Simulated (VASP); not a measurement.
Calculation: PBE GGA, VASP's PBE PAW potentials (set 64) (plane waves; VASP 6.6.1).

VASP input:

### POSCAR
```
Ni3Fe
1
    3.5514900000     0.0000000000     0.0000000000
    0.0000000000     3.5122190000     0.0000000000
    0.0000000000     0.0000000000     3.6151720000
Fe Ni
1 3
Direct
  0.0000000000   0.0000000000   0.0000000000
  0.0000000000   0.5000000000   0.5000000000
  0.5000000000   0.0000000000   0.5000000000
  0.5164130000   0.5000000000   0.0000000000
```

INCAR:
```
SYSTEM = Ni3Fe
PREC = Accurate
ENCUT = 400
EDIFF = 1E-6
NELM = 100
ALGO = Normal
LREAL = .FALSE.
LASPH = .TRUE.
ISMEAR = 1
SIGMA = 0.1
GGA = PE
LMAXMIX = 4
ISPIN = 2
MAGMOM = 3.0 0.7 0.7 0.7
LORBIT = 10
LWAVE = .FALSE.
LCHARG = .FALSE.
ISIF = 2
```

### KPOINTS
```
Automatic
0
gamma
 8 8 8
0 0 0
```

POTCAR, in this order: Fe Ni (PBE.64 set). Program: vasp_std.

Output

OUTCAR:
```
 ion  position               nearest neighbor table
   1  0.000  0.000  0.000-   4 2.46   4 2.46   2 2.52   2 2.52   2 2.52   2 2.52   3 2.53   3 2.53
                             3 2.53   3 2.53   4 2.54   4 2.54
   2  0.000  0.500  0.500-   4 2.49   4 2.49   3 2.50   3 2.50   3 2.50   3 2.50   1 2.52   1 2.52
                             1 2.52   1 2.52   4 2.58   4 2.58
   3  0.500  0.000  0.500-   2 2.50   2 2.50   2 2.50   2 2.50   4 2.52   4 2.52   4 2.52   4 2.52
                             1 2.53   1 2.53   1 2.53   1 2.53
   4  0.516  0.500  0.000-   1 2.46   1 2.46   2 2.49   2 2.49   3 2.52   3 2.52   3 2.52   3 2.52
                             1 2.54   1 2.54   2 2.58   2 2.58
  LATTYP: Found a simple orthorhombic cell.
 ALAT       =     3.5122190000
 B/A-ratio  =     1.0111812504
 C/A-ratio  =     1.0293128077
 Subroutine PRICEL returns:
 Original cell was already a primitive cell.
 Subroutine GETGRP returns: Found  4 space group operations
The static configuration has the point symmetry C_2v.
The dynamic configuration has the point symmetry C_2v.
The overall configuration has the point symmetry C_2v.
 Subroutine INISYM returns: Found  4 space group operations
 Subroutine IBZKPT returns following result:
 Found    125 irreducible k-points:

 Following reciprocal coordinates:
            Coordinates               Weight
  0.000000  0.000000  0.000000      1.000000
  0.125000  0.000000  0.000000      2.000000
  0.250000  0.000000  0.000000      2.000000
  0.375000  0.000000  0.000000      2.000000
  0.500000  0.000000  0.000000      1.000000
  0.000000  0.125000  0.000000      2.000000
  0.125000  0.125000  0.000000      4.000000
  0.250000  0.125000  0.000000      4.000000
  0.375000  0.125000  0.000000      4.000000
  0.500000  0.125000  0.000000      2.000000
  0.000000  0.250000  0.000000      2.000000
  0.125000  0.250000  0.000000      4.000000
  0.250000  0.250000  0.000000      4.000000
  0.375000  0.250000  0.000000      4.000000
  0.500000  0.250000  0.000000      2.000000
  0.000000  0.375000  0.000000      2.000000
  0.125000  0.375000  0.000000      4.000000
  0.250000  0.375000  0.000000      4.000000
  0.375000  0.375000  0.000000      4.000000
  0.500000  0.375000  0.000000      2.000000
  0.000000  0.500000  0.000000      1.000000
  0.125000  0.500000  0.000000      2.000000
  0.250000  0.500000  0.000000      2.000000
  0.375000  0.500000  0.000000      2.000000
  0.500000  0.500000  0.000000      1.000000
  0.000000  0.000000  0.125000      2.000000
  0.125000  0.000000  0.125000      4.000000
  0.250000  0.000000  0.125000      4.000000
  0.375000  0.000000  0.125000      4.000000
  0.500000  0.000000  0.125000      2.000000
  0.000000  0.125000  0.125000      4.000000
  0.125000  0.125000  0.125000      8.000000
  0.250000  0.125000  0.125000      8.000000
  0.375000  0.125000  0.125000      8.000000
  0.500000  0.125000  0.125000      4.000000
  0.000000  0.250000  0.125000      4.000000
  0.125000  0.250000  0.125000      8.000000
  0.250000  0.250000  0.125000      8.000000
  0.375000  0.250000  0.125000      8.000000
  0.500000  0.250000  0.125000      4.000000
   k-points           NKPTS =    125   k-points in BZ     NKDIM =    125   number of bands    NBANDS=     26
   number of dos      NEDOS =    301   number of ions     NIONS =      4
   total plane-waves  NPLWV =  13824
   dimension x,y,z NGX =    24 NGY =   24 NGZ =   24
   dimension x,y,z NGXF=    48 NGYF=   48 NGZF=   48
   ions per type =               1   3
   PREC   = accura    normal or accurate (medium, high low for compatibility)
   ISTART =      0    job   : 0-new  1-cont  2-samecut
   ICHARG =      2    charge: 1-file 2-atom 10-const
   ISPIN  =      2    spin polarized calculation?
...
```

File OSZICAR:
```
       N       E                     dE             d eps       ncg     rms          rms(c)
DAV:   1     0.217140663323E+03    0.21714E+03   -0.14578E+04 13424   0.169E+03
DAV:   2    -0.173332019771E+02   -0.23447E+03   -0.22533E+03 13048   0.333E+02
DAV:   3    -0.290001302030E+02   -0.11667E+02   -0.11103E+02 13430   0.103E+02
DAV:   4    -0.291510923198E+02   -0.15096E+00   -0.15058E+00 14140   0.122E+01
DAV:   5    -0.291554654494E+02   -0.43731E-02   -0.43728E-02 17870   0.168E+00    0.203E+01
DAV:   6    -0.265237222590E+02    0.26317E+01   -0.38302E+01 13718   0.987E+01    0.219E+01
DAV:   7    -0.297835458331E+02   -0.32598E+01   -0.24888E+01 15342   0.123E+02    0.274E+01
DAV:   8    -0.248411463023E+02    0.49424E+01   -0.16470E+01 16218   0.554E+01    0.638E+00
DAV:   9    -0.250908447500E+02   -0.24970E+00   -0.10131E+00 18184   0.241E+01    0.560E+00
DAV:  10    -0.250067436273E+02    0.84101E-01   -0.46737E-01 15040   0.233E+01    0.304E+00
DAV:  11    -0.249766296830E+02    0.30114E-01   -0.16419E-01 18690   0.117E+01    0.174E+00
DAV:  12    -0.249732000918E+02    0.34296E-02   -0.64891E-02 16954   0.733E+00    0.145E+00
DAV:  13    -0.249718336618E+02    0.13664E-02   -0.16423E-02 16872   0.361E+00    0.990E-01
DAV:  14    -0.249732868704E+02   -0.14532E-02   -0.56794E-03 14926   0.205E+00    0.222E-01
DAV:  15    -0.249733993828E+02   -0.11251E-03   -0.14343E-03 17592   0.506E-01    0.727E-02
DAV:  16    -0.249734473991E+02   -0.48016E-04   -0.16972E-04 15626   0.187E-01    0.791E-02
DAV:  17    -0.249734342454E+02    0.13154E-04   -0.40837E-05 18694   0.154E-01    0.211E-02
DAV:  18    -0.249734342081E+02    0.37362E-07   -0.95190E-06 13832   0.565E-02
   1 F= -.24973434E+02 E0= -.24973072E+02  d E =-.108714E-02  mag=     4.8544
```

**OUTCAR**
```
------------------------ aborting loop because EDIFF is reached ----------------------------------------
  FORCE on cell =-STRESS in cart. coord.  units (eV):
  Direction    XX          YY          ZZ          XY          YZ          ZX
  --------------------------------------------------------------------------------------
  Total       -0.5937942     -0.3199190     -1.2207014      0.0000000      0.0000000      0.0000000
  in kB      -21.0972263    -11.3665721    -43.3709424      0.0000000      0.0000000      0.0000000
  external PRESSURE =     -25.2782469 kB  Pullay stress =       0.0000000 kB
  volume of cell :       45.09
      direct lattice vectors                 reciprocal lattice vectors
     3.551490000  0.000000000  0.000000000     0.281571960  0.000000000  0.000000000
     0.000000000  3.512219000  0.000000000     0.000000000  0.284720287  0.000000000
     0.000000000  0.000000000  3.615172000     0.000000000  0.000000000  0.276612012
 POSITION                                       TOTAL-FORCE (eV/Angst)
 -----------------------------------------------------------------------------------
      0.00000      0.00000      0.00000         0.203415      0.000000      0.000000
      0.00000      1.75611      1.80759         0.206456      0.000000      0.000000
      1.77574      0.00000      1.80759         0.024409      0.000000      0.000000
      1.83404      1.75611      0.00000        -0.434280      0.000000      0.000000
 -----------------------------------------------------------------------------------
    total drift:                                0.000186     -0.000000     -0.000016
  FREE ENERGIE OF THE ION-ELECTRON SYSTEM (eV)
  ---------------------------------------------------
  free  energy   TOTEN  =       -24.9734342081 eV

  energy  without entropy=      -24.9723470651  energy(sigma->0) =      -24.97307183

 total charge

# of ion       s       p       d       tot
------------------------------------------
    1        0.470   0.493   6.100   7.063
    2        0.499   0.499   8.315   9.313
    3        0.498   0.498   8.315   9.311
    4        0.501   0.501   8.313   9.315
--------------------------------------------------
tot          1.969   1.990  31.043  35.002

 magnetization (x)

# of ion       s       p       d       tot
------------------------------------------
    1        0.012  -0.000   2.918   2.930
    2       -0.015  -0.044   0.710   0.651
    3       -0.015  -0.044   0.702   0.643
    4       -0.015  -0.043   0.724   0.666
--------------------------------------------------
tot         -0.033  -0.132   5.055   4.889
```
(Selected blocks of OUTCAR.)

The compound is Ni3Fe in the L1_2 structure. The cell was not relaxed at this level, atoms are displaced from their ideal sites.
